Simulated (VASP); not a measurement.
All values below come from RPBE GGA, VASP's PBE PAW potentials (set 64) (plane waves; VASP).

VASP input:

INCAR:
```
# general
SYSTEM   =  TlCl
PREC     =  Accurate
ENCUT    =  520
LREAL    =  .FALSE.   # projection in real space or not
LASPH    =  .TRUE.
ICHARG   =  11

# electronic loop
EDIFF    =  1E-7   # SCF stop (eV)
NELM     =  100   # most electronic steps
ALGO     =  Normal
LMAXMIX  =  4

# smearing
ISMEAR   =  0   # Gaussian
SIGMA    =  0.05   # width (eV)

# functional
GGA      =  RP   # RPBE

# output
LWAVE    =  .FALSE.
LCHARG   =  .FALSE.
LORBIT   =  11   # lm-projected
```

KPOINTS:
```
k-points along high-symmetry lines
15
Line-mode
Reciprocal
  0.000000   0.000000   0.000000 ! GAMMA
  0.000000   0.500000   0.000000 ! X

  0.000000   0.500000   0.000000 ! X
  0.500000   0.500000   0.000000 ! M

  0.500000   0.500000   0.000000 ! M
  0.000000   0.000000   0.000000 ! GAMMA

  0.000000   0.000000   0.000000 ! GAMMA
  0.500000   0.500000   0.500000 ! R

  0.500000   0.500000   0.500000 ! R
  0.000000   0.500000   0.000000 ! X

  0.500000   0.500000   0.500000 ! R
  0.500000   0.500000   0.000000 ! M
```

File POSCAR:
```
TlCl
1
    4.0391241880     0.0000000000     0.0000000000
    0.0000000000     4.0391241880     0.0000000000
    0.0000000000     0.0000000000     4.0391241880
Tl Cl
1 1
Direct
  0.0000000000   0.0000000000   0.0000000000
  0.5000000000   0.5000000000   0.5000000000
```

POTCAR, in this order: Tl_d Cl (PBE.64 set). Program: vasp_std. Read from the step before: CHGCAR.

Output of the run:

### OSZICAR
```
       N       E                     dE             d eps       ncg     rms          rms(c)
DAV:   1     0.972476197906E+02    0.97248E+02   -0.99528E+03  2584   0.123E+03
DAV:   2    -0.117174999988E+01   -0.98419E+02   -0.95222E+02  3162   0.249E+02
DAV:   3    -0.537404306155E+01   -0.42023E+01   -0.41959E+01  2766   0.456E+01
DAV:   4    -0.540662370661E+01   -0.32581E-01   -0.32579E-01  3102   0.481E+00
DAV:   5    -0.540703728285E+01   -0.41358E-03   -0.41357E-03  2916   0.542E-01
DAV:   6    -0.540704645881E+01   -0.91760E-05   -0.91760E-05  3150   0.779E-02
DAV:   7    -0.540704670897E+01   -0.25016E-06   -0.25012E-06  2970   0.120E-02
DAV:   8    -0.540704671609E+01   -0.71213E-08   -0.71033E-08  2508   0.208E-03
   1 F= -.54070467E+01 E0= -.54070467E+01  d E =-.206565E-12
```

File OUTCAR:
```
 val. band max:        1.2820677688   @ k =   0.0000   0.5000   0.0000

 cond. band min:       3.8693486192   @ k =   0.0000   0.5000   0.0000



 k-point     1 :       0.0000    0.0000    0.0000
  band No.  band energies     occupation
      1     -11.6405      2.00000
      2      -8.5032      2.00000
      3      -8.5032      2.00000
      4      -8.3491      2.00000
      5      -8.3491      2.00000
      6      -8.3491      2.00000
      7      -2.8886      2.00000
      8       0.4173      2.00000
      9       0.4173      2.00000
     10       0.4173      2.00000
     11       8.6005      0.00000
     12       8.6005      0.00000
     13       8.6005      0.00000
     14       9.6325      0.00000

 k-point     2 :       0.0000    0.0357    0.0000
  band No.  band energies     occupation
      1     -11.6387      2.00000
      2      -8.5031      2.00000
      3      -8.5018      2.00000
      4      -8.3496      2.00000
      5      -8.3496      2.00000
      6      -8.3491      2.00000
      7      -2.8935      2.00000
      8       0.4208      2.00000
      9       0.4208      2.00000
     10       0.4218      2.00000
     11       8.4328      0.00000
     12       8.5914      0.00000
     13       8.5914      0.00000
     14       9.6409      0.00000

 k-point     3 :       0.0000    0.0714    0.0000
  band No.  band energies     occupation
      1     -11.6336      2.00000
      2      -8.5028      2.00000
      3      -8.4977      2.00000
      4      -8.3513      2.00000
      5      -8.3513      2.00000
      6      -8.3489      2.00000
      7      -2.9077      2.00000
      8       0.4311      2.00000
      9       0.4311      2.00000
     10       0.4356      2.00000
     11       8.0636      0.00000
     12       8.5644      0.00000
     13       8.5644      0.00000
     14       9.6661      0.00000

 k-point     4 :       0.0000    0.1071    0.0000
  band No.  band energies     occupation
      1     -11.6253      2.00000
...
```

The density is held fixed in this step, so its total energy and stress have no physical meaning. Unless said otherwise, spin-orbit coupling is left out, though it shifts the bands of the heavy elements here.

The compound is TlCl in the CsCl type structure. It was relaxed first, which changed the volume by +16 %.
